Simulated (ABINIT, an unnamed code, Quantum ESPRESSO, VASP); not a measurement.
**BaP4Pd2 (I4/mmm, 7 atoms in the cell) computed with different codes at matched settings**

Self-consistent single point, at a second geometry (lattice scaled by 0.98). First geometry:

```yaml
crystal:
  lattice:
    - [-3.42191, 3.42191, 2.98690]
    - [3.42191, -3.42191, 2.98690]
    - [3.42191, 3.42191, -2.98690]
  atoms:
    - { symbol: Ba, position: [0.00000, 0.00000, 0.00000] }
    - { symbol: P, position: [0.27381, 0.50000, 0.77381] }
    - { symbol: P, position: [0.72619, 0.50000, 0.22619] }
    - { symbol: P, position: [0.50000, 0.72619, 0.22619] }
    - { symbol: P, position: [0.50000, 0.27381, 0.77381] }
    - { symbol: Pd, position: [0.75000, 0.25000, 0.50000] }
    - { symbol: Pd, position: [0.25000, 0.75000, 0.50000] }
```

Shared settings, as the unnamed code writes them: kpoints.mp_grid.grid = 6 6 6; scf.occupations.method = fermi_dirac; scf.occupations.width = 0.136 eV. Potentials and cutoffs stand in the table.

| code | model | ΔF from the first geometry (meV/atom) | pressure (GPa) | largest force (eV/Å) | cutoff |
|---|---|---|---|---|---|
| Quantum ESPRESSO | LDA (PZ), GBRV 1.5 ultrasoft (LDA) pseudopotentials | -11.1 | 1.72 | 0.557 | 40 Ry |
| ABINIT | LDA (PW92), PAW (JTH v2.0 LDA PAW) | -11.3 | 1.63 | 0.606 | 24 Ha |
| VASP | LDA (PZ), VASP's LDA PAW potentials (set 64) | -10.0 | 1.58 | 0.543 | 300 eV |
| unnamed code | LDA (PW92), PAW files made with PBE | -14 | 1.26 | 0.586 | default |

On the unnamed code's run: spin polarisation is off.

The spread over the programs that give each value: ΔF from the first geometry within about 4 meV/atom; pressure within 0.46 GPa; largest force within 0.063 eV/Å.

The unnamed code's pressure is given at a fixed set of plane waves, as the other plane-wave codes print theirs. The same LDA comes in different parametrisations, which differ slightly.

VASP's run is marked for a possible Pulay error in its stress at this cutoff; no cutoff test was made.

The starting cell comes from a database of computed structures (which also holds hypothetical and non-ambient phases and stackings), without a prior relaxation at this level. For this run, on top of that: lattice scaled by 0.98.

Left out of this page: GPAW, CP2K, FLEUR and SIESTA (not drawn, or without a comparable value).

Keys are those of the unnamed code.
